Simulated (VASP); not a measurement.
Output of a VASP run:

### OSZICAR
```
       N       E                     dE             d eps       ncg     rms          rms(c)
DAV:   1     0.187000903684E+03    0.18700E+03   -0.11150E+04  2304   0.139E+03
DAV:   2    -0.412173070418E+01   -0.19112E+03   -0.18908E+03  2544   0.357E+02
DAV:   3    -0.219705716878E+02   -0.17849E+02   -0.17538E+02  3728   0.987E+01
DAV:   4    -0.223768968188E+02   -0.40633E+00   -0.40619E+00  2752   0.155E+01
DAV:   5    -0.223965333328E+02   -0.19637E-01   -0.19635E-01  3760   0.276E+00    0.130E+01
DAV:   6    -0.210235962274E+02    0.13729E+01   -0.44123E+01  3072   0.491E+01    0.106E+01
DAV:   7    -0.197373662194E+02    0.12862E+01   -0.26574E+01  3240   0.341E+01    0.490E+00
DAV:   8    -0.195085713833E+02    0.22879E+00   -0.35802E+00  2872   0.144E+01    0.192E+00
DAV:   9    -0.194631211482E+02    0.45450E-01   -0.41703E-01  2888   0.492E+00    0.381E-01
DAV:  10    -0.194643797081E+02   -0.12586E-02   -0.15647E-02  2592   0.111E+00    0.217E-01
DAV:  11    -0.194644038790E+02   -0.24171E-04   -0.15755E-02  3488   0.811E-01    0.173E-01
DAV:  12    -0.194638925364E+02    0.51134E-03   -0.29624E-03  3176   0.355E-01    0.396E-02
DAV:  13    -0.194638961242E+02   -0.35878E-05   -0.44421E-05  2536   0.581E-02    0.185E-02
DAV:  14    -0.194638900251E+02    0.60991E-05   -0.36886E-05  3568   0.365E-02    0.431E-03
DAV:  15    -0.194638899519E+02    0.73182E-07   -0.89055E-07  2424   0.674E-03
   1 F= -.19463890E+02 E0= -.19463900E+02  d E =0.313849E-04
```

**OUTCAR**
```
------------------------ aborting loop because EDIFF is reached ----------------------------------------
  FORCE on cell =-STRESS in cart. coord.  units (eV):
  Direction    XX          YY          ZZ          XY          YZ          ZX
  --------------------------------------------------------------------------------------
  Total        0.0339811      0.0339811      0.0949494      0.0000000      0.0000000      0.0000000
  in kB        0.8815400      0.8815400      2.4631796      0.0000000      0.0000000      0.0000000
  external PRESSURE =       1.4087532 kB  Pullay stress =       0.0000000 kB
  volume of cell :       61.76
      direct lattice vectors                 reciprocal lattice vectors
     1.738715036 -3.011542849  0.000000000     0.287568687 -0.166027855  0.000000000
     1.738715036  3.011542849  0.000000000     0.287568687  0.166027855  0.000000000
     0.000000000  0.000000000  5.897379944     0.000000000  0.000000000  0.169566826
  FREE ENERGIE OF THE ION-ELECTRON SYSTEM (eV)
  ---------------------------------------------------
  free  energy   TOTEN  =       -19.4638899519 eV

  energy  without entropy=      -19.4639213368  energy(sigma->0) =      -19.46390041
```
(Selected blocks of OUTCAR.)

**POSCAR**
```
TiSe2
1
    1.7387150359    -3.0115428490    -0.0000000000
    1.7387150359     3.0115428490    -0.0000000000
    0.0000000000     0.0000000000     5.8973799444
Ti Se
1 2
Direct
  0.0000000000   0.0000000000   0.0000000000
  0.3333330000   0.6666670000   0.2619488643
  0.6666670000   0.3333330000   0.7380511357
```

Reconstruct the remaining input files.

Several could match; the one computed here: the input of the run itself, PBEsol GGA, plane waves, VASP's PBE PAW potentials (set 64).

File KPOINTS:
```
Automatic mesh
0
Gamma
 10 10 6
```

**INCAR**
```
! general
SYSTEM   =  TiSe2
PREC     =  Accurate
ENCUT    =  480
LREAL    =  .FALSE.
LASPH    =  .TRUE.

! electronic loop
EDIFF    =  1E-7
NELM     =  100
ALGO     =  Normal
LMAXMIX  =  4

! smearing
ISMEAR   =  1
SIGMA    =  0.1

! functional
GGA      =  PS

! ions
ISIF     =  2

! output
LWAVE    =  .FALSE.
LCHARG   =  .FALSE.
```

POTCAR, in this order: Ti_sv Se (PBE.64 set). Program: vasp_std.

Without a dispersion term in the relaxation, distances and binding between the weakly bound layers, chains or molecules are unreliable, and so is what depends on them.

The compound is TiSe2 in the 1T layered structure. It was relaxed first, which changed the volume by -5 %.
